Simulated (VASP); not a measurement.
All values below come from LDA (Ceperley-Alder, Perdew-Zunger), VASP's LDA PAW potentials (set 64) (plane waves; VASP 6.6.1).

Gaps are without spin-orbit coupling.

```
Quantity                                              Result
---------------------------------------------  -------------
volume per atom                                20.35 Å³/atom
band gap (over mesh and band path)                   0.10 eV
smallest direct gap (over mesh and band path)        2.03 eV
```

Problem. Which relaxed crystal gives these values?
A. KTaO3, Pm-3m (221)
B. MgSe, Fm-3m (225)
C. Mg2Si, Fm-3m (225)
D. Na2Te, Fm-3m (225)

Solution. C, Mg2Si, Fm-3m (225)
